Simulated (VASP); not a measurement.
Here is the system:

```xyz
3
Lattice="2.0963 -3.6308 0.0000 2.0963 3.6308 0.0000 0.0000 0.0000 5.9693" Properties=species:S:1:pos:R:3 pbc="T T T"
Te     2.7128    -2.5629     3.9796
Te     2.9594     0.0000     0.0000
Te     2.7128     2.5629     1.9898
```

Computed with PBE GGA, VASP's PBE PAW potentials (set 64) (plane waves; VASP). Run with 500 eV cut-off, 6×6×4 Γ-centred mesh, Gaussian smearing of 0.050 eV, potentials Te.

Energy and stress use the plane-wave basis of the starting cell.

Question: The ions, cell shape and volume at an external pressure of 10.0 GPa are relaxed. Which structure does the run end with?

Answer: 
```xyz
3
Lattice="1.9884 -3.4440 0.0000 1.9884 3.4440 0.0000 0.0000 0.0000 6.0877" Properties=species:S:1:pos:R:3 pbc="T T T"
Te     2.5964    -2.3909     4.0585
Te     2.7608     0.0000     0.0000
Te     2.5964     2.3909     2.0292
```
Space group P3_121 (152), at a tolerance of 0.03 Å.

Question: How do energy and volume change from the first to the last step?

Answer: The energy (σ→0) changes by +114.6 meV/atom and the volume by -8.2 %, in 15 ionic steps.

This is Te in the trigonal chain structure, relaxed under an external pressure of 10 GPa. Real tellurium has changed to other phases by this pressure, so the structure found isn't the stable one. The starting cell is already compressed (about 5 GPa), so the changes aren't those from zero pressure. Symmetry was kept, so distortions that lower it aren't found. The k-mesh is coarse (spacing up to 0.30 per Å, 2π included), so the numbers may not be converged in it.
